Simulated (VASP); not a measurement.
All values below come from PBEsol GGA, VASP's PBE PAW potentials (set 64) (plane waves; VASP 6.6.1).

Input for VASP

File KPOINTS:
```
Automatic mesh
0
G
  4 4 4
0 0 0
```

INCAR:
```
LORBIT  =  11   # lm-projected
ALGO  =  Normal
NELM  =  100   # most electronic steps
LCHARG  =  .FALSE.
LWAVE  =  .FALSE.
LREAL  =  .FALSE.   # projection in real space or not
EDIFF  =  1E-6
LASPH  =  .TRUE.   # aspherical one-centre terms
SYSTEM  =  Sc
PREC  =  Accurate
ISMEAR  =  1   # Methfessel-Paxton
GGA  =  PS
ENCUT  =  300   # plane-wave cut-off (eV)
ISIF  =  2   # forces and stress, cell fixed
SIGMA  =  0.1
LMAXMIX  =  4   # l cut-off of mixed one-centre charges
ISPIN  =  2   # spin-polarised
```

### POSCAR
```
Sc
1
    6.5824400000     0.0000000000     0.0000000000
   -3.2912200000     5.7005600000     0.0000000000
    0.0000000000     0.0000000000     5.3325700000
Sc
8
Direct
  0.1758880000   0.3351720000   0.2399420000
  0.1758880000   0.8351720000   0.2399420000
  0.6758880000   0.3351720000   0.2399420000
  0.6758880000   0.8351720000   0.2399420000
  0.3241120000   0.1648280000   0.7600580000
  0.3241120000   0.6648280000   0.7600580000
  0.8241120000   0.1648280000   0.7600580000
  0.8241120000   0.6648280000   0.7600580000
```

POTCAR, in this order: Sc_sv (PBE.64 set). Program: vasp_std. The INCAR's line for the spin-polarised start is left out here.

What VASP printed:

File OUTCAR:
```
 ion  position               nearest neighbor table
   1  0.176  0.335  0.240-   5 3.14   6 3.18   7 3.25   4 3.29   2 3.29   2 3.29   4 3.29   3 3.29
                             3 3.29   5 3.32   6 3.35   7 3.42
   2  0.176  0.835  0.240-   6 3.14   5 3.18   8 3.25   3 3.29   1 3.29   1 3.29   3 3.29   4 3.29
                             4 3.29   6 3.32   5 3.35   8 3.42
   3  0.676  0.335  0.240-   7 3.14   8 3.18   5 3.25   4 3.29   2 3.29   4 3.29   2 3.29   1 3.29
                             1 3.29   7 3.32   8 3.35   5 3.42
   4  0.676  0.835  0.240-   8 3.14   7 3.18   6 3.25   3 3.29   1 3.29   3 3.29   1 3.29   2 3.29
                             2 3.29   8 3.32   7 3.35   6 3.42
   5  0.324  0.165  0.760-   1 3.14   2 3.18   3 3.25   6 3.29   8 3.29   6 3.29   8 3.29   7 3.29
                             7 3.29   1 3.32   2 3.35   3 3.42
   6  0.324  0.665  0.760-   2 3.14   1 3.18   4 3.25   5 3.29   7 3.29   5 3.29   7 3.29   8 3.29
                             8 3.29   2 3.32   1 3.35   4 3.42
   7  0.824  0.165  0.760-   3 3.14   4 3.18   1 3.25   6 3.29   8 3.29   8 3.29   6 3.29   5 3.29
                             5 3.29   3 3.32   4 3.35   1 3.42
   8  0.824  0.665  0.760-   4 3.14   3 3.18   2 3.25   5 3.29   7 3.29   7 3.29   5 3.29   6 3.29
                             6 3.29   4 3.32   3 3.35   2 3.42
  LATTYP: Found a hexagonal cell.
 ALAT       =     6.5824400000
 C/A-ratio  =     0.8101205632
 Subroutine PRICEL returns following result:
  LATTYP: Found a hexagonal cell.
 ALAT       =     3.2912200000
 C/A-ratio  =     1.6202411264
 Subroutine GETGRP returns: Found  2 space group operations
The static configuration has the point symmetry S_2 .
The dynamic configuration has the point symmetry S_2 .
The overall configuration has the point symmetry S_2 .
 Subroutine INISYM returns: Found  2 space group operations
 Subroutine IBZKPT returns following result:
 Found     36 irreducible k-points:

 Following reciprocal coordinates:
            Coordinates               Weight
  0.000000  0.000000  0.000000      1.000000
  0.250000  0.000000  0.000000      2.000000
  0.000000  0.250000  0.000000      2.000000
 -0.250000  0.250000  0.000000      2.000000
  0.500000  0.000000  0.000000      1.000000
  0.000000  0.500000  0.000000      1.000000
  0.500000  0.500000  0.000000      1.000000
  0.250000  0.250000  0.000000      2.000000
 -0.250000  0.500000  0.000000      2.000000
  0.500000  0.250000  0.000000      2.000000
  0.000000  0.000000  0.250000      2.000000
  0.250000  0.000000  0.250000      2.000000
  0.000000  0.250000  0.250000      2.000000
 -0.250000  0.250000  0.250000      2.000000
 -0.250000  0.000000  0.250000      2.000000
  0.000000 -0.250000  0.250000      2.000000
  0.250000 -0.250000  0.250000      2.000000
  0.500000  0.000000  0.250000      2.000000
  0.000000  0.500000  0.250000      2.000000
  0.500000  0.500000  0.250000      2.000000
  0.250000  0.250000  0.250000      2.000000
 -0.250000  0.500000  0.250000      2.000000
  0.500000  0.250000  0.250000      2.000000
 -0.250000 -0.250000  0.250000      2.000000
  0.250000  0.500000  0.250000      2.000000
  0.500000 -0.250000  0.250000      2.000000
  0.000000  0.000000  0.500000      1.000000
  0.250000  0.000000  0.500000      2.000000
  0.000000  0.250000  0.500000      2.000000
 -0.250000  0.250000  0.500000      2.000000
  0.500000  0.000000  0.500000      1.000000
  0.000000  0.500000  0.500000      1.000000
  0.500000  0.500000  0.500000      1.000000
  0.250000  0.250000  0.500000      2.000000
 -0.250000  0.500000  0.500000      2.000000
  0.500000  0.250000  0.500000      2.000000
   k-points           NKPTS =     36   k-points in BZ     NKDIM =     36   number of bands    NBANDS=     56
   number of dos      NEDOS =    301   number of ions     NIONS =      8
   total plane-waves  NPLWV =  48000
   dimension x,y,z NGX =    40 NGY =   40 NGZ =   30
   dimension x,y,z NGXF=    80 NGYF=   80 NGZF=   60
...
```

### OSZICAR
```
       N       E                     dE             d eps       ncg     rms          rms(c)
DAV:   1     0.148336837208E+04    0.14834E+04   -0.31364E+04  8720   0.112E+03
DAV:   2     0.444868042794E+02   -0.14389E+04   -0.14239E+04 10872   0.729E+02
DAV:   3    -0.515911287448E+02   -0.96078E+02   -0.91668E+02 13776   0.223E+02
DAV:   4    -0.575091921658E+02   -0.59181E+01   -0.55493E+01 13296   0.417E+01
DAV:   5    -0.578007133157E+02   -0.29152E+00   -0.28453E+00 13352   0.921E+00    0.196E+01
DAV:   6    -0.531145954240E+02    0.46861E+01   -0.13543E+01 10080   0.238E+01    0.673E+00
DAV:   7    -0.525856459408E+02    0.52895E+00   -0.28574E+00 11208   0.109E+01    0.311E+00
DAV:   8    -0.525741225164E+02    0.11523E-01   -0.23006E-01 11568   0.244E+00    0.145E+00
DAV:   9    -0.525609699958E+02    0.13153E-01   -0.18671E-02 12160   0.806E-01    0.817E-01
DAV:  10    -0.525597720537E+02    0.11979E-02   -0.15932E-02 11488   0.701E-01    0.252E-01
DAV:  11    -0.525641173301E+02   -0.43453E-02   -0.36290E-03 12720   0.293E-01    0.243E-01
DAV:  12    -0.525708408655E+02   -0.67235E-02   -0.34099E-03 11920   0.245E-01    0.259E-01
DAV:  13    -0.525693027436E+02    0.15381E-02   -0.38791E-04 12880   0.927E-02    0.249E-01
DAV:  14    -0.525537326369E+02    0.15570E-01   -0.23647E-02 11440   0.536E-01    0.287E-01
DAV:  15    -0.525082427599E+02    0.45490E-01   -0.50581E-02 11888   0.783E-01    0.785E-01
DAV:  16    -0.525724393866E+02   -0.64197E-01   -0.14380E-01 11464   0.144E+00    0.294E-01
DAV:  17    -0.525849695058E+02   -0.12530E-01   -0.15570E-02 13056   0.535E-01    0.304E-01
DAV:  18    -0.525896050685E+02   -0.46356E-02   -0.15690E-03 12696   0.152E-01    0.306E-01
DAV:  19    -0.525883731645E+02    0.12319E-02   -0.29382E-04 12176   0.684E-02    0.306E-01
DAV:  20    -0.525852384709E+02    0.31347E-02   -0.65341E-04 11432   0.909E-02    0.306E-01
DAV:  21    -0.525879627314E+02   -0.27243E-02   -0.43975E-04 12016   0.116E-01    0.321E-01
DAV:  22    -0.525834445033E+02    0.45182E-02   -0.13996E-03 11848   0.142E-01    0.319E-01
DAV:  23    -0.525836900149E+02   -0.24551E-03   -0.57893E-05  9840   0.394E-02    0.319E-01
DAV:  24    -0.525811778213E+02    0.25122E-02   -0.43766E-04 11768   0.775E-02    0.312E-01
DAV:  25    -0.525826110875E+02   -0.14333E-02   -0.16620E-04 10536   0.596E-02    0.310E-01
DAV:  26    -0.525856079178E+02   -0.29968E-02   -0.63883E-04 11792   0.998E-02    0.309E-01
DAV:  27    -0.525877489274E+02   -0.21410E-02   -0.36507E-04 12376   0.809E-02    0.300E-01
DAV:  28    -0.525946704447E+02   -0.69215E-02   -0.35512E-03 11704   0.246E-01    0.273E-01
DAV:  29    -0.526058251710E+02   -0.11155E-01   -0.13887E-02 12192   0.486E-01    0.214E-01
DAV:  30    -0.526066793861E+02   -0.85422E-03   -0.96268E-04 13528   0.126E-01    0.214E-01
DAV:  31    -0.526064871115E+02    0.19227E-03   -0.36734E-05  8560   0.262E-02    0.214E-01
DAV:  32    -0.526066311663E+02   -0.14405E-03   -0.52098E-06  8488   0.126E-02    0.213E-01
DAV:  33    -0.526035341308E+02    0.30970E-02   -0.12637E-03 11608   0.145E-01    0.220E-01
DAV:  34    -0.526103000362E+02   -0.67659E-02   -0.71204E-03 11648   0.365E-01    0.182E-01
DAV:  35    -0.526140188561E+02   -0.37188E-02   -0.60901E-03 12472   0.325E-01    0.221E-01
DAV:  36    -0.526141138018E+02   -0.94946E-04   -0.35600E-04 12960   0.793E-02    0.223E-01
DAV:  37    -0.526148679545E+02   -0.75415E-03   -0.81899E-04 11816   0.137E-01    0.263E-01
DAV:  38    -0.526147932331E+02    0.74721E-04   -0.53973E-05 10576   0.421E-02    0.258E-01
DAV:  39    -0.526139069472E+02    0.88629E-03   -0.78810E-04 11600   0.112E-01    0.227E-01
DAV:  40    -0.526150340534E+02   -0.11271E-02   -0.12929E-03 11648   0.161E-01    0.265E-01
DAV:  41    -0.526146870643E+02    0.34699E-03   -0.40529E-04 11344   0.940E-02    0.227E-01
DAV:  42    -0.526147287179E+02   -0.41654E-04   -0.17370E-04 10288   0.551E-02    0.184E-01
DAV:  43    -0.526159425299E+02   -0.12138E-02   -0.13738E-02 11752   0.492E-01    0.301E-01
DAV:  44    -0.526157199730E+02    0.22256E-03   -0.16235E-03 13280   0.162E-01    0.320E-01
DAV:  45    -0.526153101515E+02    0.40982E-03   -0.17568E-04 12576   0.655E-02    0.363E-01
DAV:  46    -0.526162150243E+02   -0.90487E-03   -0.76009E-04 11624   0.122E-01    0.282E-01
DAV:  47    -0.526166614645E+02   -0.44644E-03   -0.48862E-04 12544   0.920E-02    0.221E-01
DAV:  48    -0.526166631733E+02   -0.17088E-05   -0.16313E-04 10896   0.562E-02    0.229E-01
DAV:  49    -0.526168855089E+02   -0.22234E-03   -0.91583E-05 11224   0.493E-02    0.181E-01
DAV:  50    -0.526165084352E+02    0.37707E-03   -0.21733E-03 11528   0.173E-01    0.181E-01
DAV:  51    -0.526161105625E+02    0.39787E-03   -0.66554E-04 13080   0.900E-02    0.180E-01
DAV:  52    -0.526160950328E+02    0.15530E-04   -0.33502E-05  8584   0.218E-02    0.179E-01
DAV:  53    -0.526159944451E+02    0.10059E-03   -0.19645E-05  7336   0.212E-02    0.188E-01
DAV:  54    -0.526161981279E+02   -0.20368E-03   -0.48080E-05  8584   0.349E-02    0.172E-01
DAV:  55    -0.526156834747E+02    0.51465E-03   -0.29067E-04 11512   0.669E-02    0.186E-01
DAV:  56    -0.526158831702E+02   -0.19970E-03   -0.33342E-04 10544   0.812E-02    0.178E-01
DAV:  57    -0.526156440718E+02    0.23910E-03   -0.80140E-05 11312   0.358E-02    0.193E-01
DAV:  58    -0.526156471419E+02   -0.30701E-05   -0.31973E-06  8344   0.111E-02    0.192E-01
DAV:  59    -0.526156573441E+02   -0.10202E-04   -0.30322E-07  5424   0.477E-03    0.192E-01
DAV:  60    -0.526155688197E+02    0.88524E-04   -0.55846E-06  7512   0.124E-02    0.195E-01
DAV:  61    -0.526157242029E+02   -0.15538E-03   -0.23291E-05  7408   0.248E-02    0.192E-01
DAV:  62    -0.526158446777E+02   -0.12047E-03   -0.16555E-05  7800   0.165E-02    0.187E-01
DAV:  63    -0.526159057876E+02   -0.61110E-04   -0.21074E-05  8056   0.237E-02    0.178E-01
DAV:  64    -0.526156531307E+02    0.25266E-03   -0.30989E-04 10112   0.766E-02    0.184E-01
DAV:  65    -0.526160500401E+02   -0.39691E-03   -0.14890E-04 11328   0.585E-02    0.166E-01
DAV:  66    -0.526167680809E+02   -0.71804E-03   -0.17634E-03 11872   0.180E-01    0.144E-01
DAV:  67    -0.526167129986E+02    0.55082E-04   -0.21502E-04 11688   0.736E-02    0.137E-01
DAV:  68    -0.526166970243E+02    0.15974E-04   -0.57821E-05  8976   0.367E-02    0.129E-01
DAV:  69    -0.526168317093E+02   -0.13468E-03   -0.57795E-05  9248   0.326E-02    0.123E-01
DAV:  70    -0.526168888814E+02   -0.57172E-04   -0.68528E-05  9272   0.331E-02    0.125E-01
DAV:  71    -0.526167706351E+02    0.11825E-03   -0.39155E-05 10144   0.319E-02    0.145E-01
DAV:  72    -0.526167212316E+02    0.49403E-04   -0.53500E-06  8536   0.131E-02    0.151E-01
DAV:  73    -0.526168451008E+02   -0.12387E-03   -0.19699E-05  8016   0.243E-02    0.134E-01
DAV:  74    -0.526170986364E+02   -0.25354E-03   -0.15015E-04 12264   0.539E-02    0.993E-02
DAV:  75    -0.526171991493E+02   -0.10051E-03   -0.52828E-05 11448   0.321E-02    0.861E-02
DAV:  76    -0.526173025497E+02   -0.10340E-03   -0.46006E-04 11952   0.873E-02    0.773E-02
DAV:  77    -0.526173165833E+02   -0.14034E-04   -0.87235E-05 11680   0.379E-02    0.751E-02
DAV:  78    -0.526173167709E+02   -0.18757E-06   -0.34359E-06  8544   0.109E-02
   1 F= -.52617317E+02 E0= -.52618705E+02  d E =0.416339E-02  mag=     0.0378
```

File OUTCAR:
```
------------------------ aborting loop because EDIFF is reached ----------------------------------------
  FORCE on cell =-STRESS in cart. coord.  units (eV):
  Direction    XX          YY          ZZ          XY          YZ          ZX
  --------------------------------------------------------------------------------------
  Total       -3.3468482     -2.9944025     -6.1008125     -0.6488778      0.0681058     -0.1553414
  in kB      -26.7981984    -23.9761676    -48.8491787     -5.1955615      0.5453231     -1.2438176
  external PRESSURE =     -33.2078482 kB  Pullay stress =       0.0000000 kB
  volume of cell :      200.10
      direct lattice vectors                 reciprocal lattice vectors
     6.582440000  0.000000000  0.000000000     0.151919349  0.087710681  0.000000000
    -3.291220000  5.700560000  0.000000000     0.000000000  0.175421362  0.000000000
     0.000000000  0.000000000  5.332570000     0.000000000  0.000000000  0.187526840
 POSITION                                       TOTAL-FORCE (eV/Angst)
 -----------------------------------------------------------------------------------
      0.05465      1.91067      1.27951        -0.159131     -0.022095      0.335417
     -1.59096      4.76095      1.27951        -0.159131     -0.022095      0.335417
      3.34587      1.91067      1.27951        -0.159131     -0.022095      0.335417
      1.70026      4.76095      1.27951        -0.159131     -0.022095      0.335417
      1.59096      0.93961      4.05306         0.159131      0.022095     -0.335417
     -0.05465      3.78989      4.05306         0.159131      0.022095     -0.335417
      4.88218      0.93961      4.05306         0.159131      0.022095     -0.335417
      3.23657      3.78989      4.05306         0.159131      0.022095     -0.335417
 -----------------------------------------------------------------------------------
    total drift:                               -0.000000     -0.000000     -0.000000
  FREE ENERGIE OF THE ION-ELECTRON SYSTEM (eV)
  ---------------------------------------------------
  free  energy   TOTEN  =       -52.6173167709 eV

  energy  without entropy=      -52.6214801616  energy(sigma->0) =      -52.61870457

 total charge

# of ion       s       p       d       tot
------------------------------------------
    1        2.274   6.101   0.997   9.372
    2        2.274   6.101   0.997   9.372
    3        2.274   6.101   0.997   9.372
    4        2.274   6.101   0.997   9.372
    5        2.274   6.101   0.997   9.372
    6        2.274   6.101   0.997   9.372
    7        2.274   6.101   0.997   9.372
    8        2.274   6.101   0.997   9.372
--------------------------------------------------
tot         18.194  48.805   7.974  74.973

 magnetization (x)

# of ion       s       p       d       tot
------------------------------------------
    1        0.000   0.000   0.002   0.002
    2        0.000   0.000   0.002   0.002
    3        0.000   0.000   0.002   0.002
    4        0.000   0.000   0.002   0.002
    5        0.000   0.000   0.002   0.002
    6        0.000   0.000   0.002   0.002
    7        0.000   0.000   0.002   0.002
    8        0.000   0.000   0.002   0.002
--------------------------------------------------
tot          0.000   0.003   0.014   0.017
```
(Selected blocks of OUTCAR.)

At this cut-off the stress carries a Pulay error, which pulls relaxed volumes low.  The run has a spin-polarised start.

The structure comes from a computed database's Sc entry; how it stands against other phases isn't given here. The cell was not relaxed at this level, atoms are displaced from their ideal sites. The run is one of a series of settings (here a 2×2×1 supercell of the base run's two-atom hcp cell, its 8×8×4 Γ-centred mesh divided to match, so 4×4×4), some of them coarse on purpose.
